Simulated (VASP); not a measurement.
VASP runs on Y2Ga3Ag (space group P3m1) share one base input (PBEsol GGA, plane waves, VASP's PBE PAW potentials (set 64)) and change the settings named in each case.

INCAR:
```
ALGO = Normal
EDIFF = 1E-6
ENCUT = 300
GGA = PS
ISIF = 2
ISMEAR = -1
LASPH = T
LCHARG = F
LMAXMIX = 4
LREAL = F
LWAVE = F
NELM = 100
PREC = Accurate
SIGMA = 0.1
SYSTEM = Y2Ga3Ag
```

File KPOINTS:
```
Automatic mesh
0
Gamma
6 6 4
0 0 0
```

File POSCAR:
```
Y2Ga3Ag
1
    4.4615700000     0.0000000000     0.0000000000
   -2.2307850000     3.8638330000     0.0000000000
    0.0000000000     0.0000000000     7.2724600000
Y Ga Ag
2 3 1
Direct
  0.6666670000   0.3333330000   0.2399300000
  0.6666670000   0.3333330000   0.7581100000
  0.3333330000   0.6666670000   0.9693900000
  0.3333330000   0.6666670000   0.5475300000
  0.0000000000   0.0000000000   0.4544500000
  0.0000000000   0.0000000000   0.0305900000
```

POTCAR, in this order: Y_sv Ga_d Ag (PBE.64 set). Program: vasp_std.

```
change                                                                                                                                                              E(σ→0) (eV/atom)  pressure (GPa)  −TS (eV)
------------------------------------------------------------------------------------------------------------------------------------------------------------------  ----------------  --------------  --------
base run                                                                                                                                                                     -5.1316           -2.45   -0.0619
GGA removed, POTCAR Y_sv Ga_d Ag (LDA.64 set)                                                                                                                                -5.3886           -5.04   -0.0615
GGA_COMPAT = .FALSE., LNONCOLLINEAR = .TRUE., LSORBIT = .TRUE., MAGMOM = 0.0 0.0 0.0 0.0 0.0 0.0 0.0 0.0 0.0 0.0 0.0 0.0 0.0 0.0 0.0 0.0 0.0 0.0, program vasp_ncl           -5.1561           -2.49   -0.0618
KPOINTS 4×4×2 Γ-centred mesh                                                                                                                                                 -5.1353           -2.49   -0.0538
```
 Energies of different potentials or functionals have different zeros. At this cut-off the stress carries a Pulay error, which pulls relaxed volumes low.

The structure comes from a computed database's Y2Ga3Ag entry; how it stands against other phases isn't given here. The cell was not relaxed at this level, and it may have been scaled.
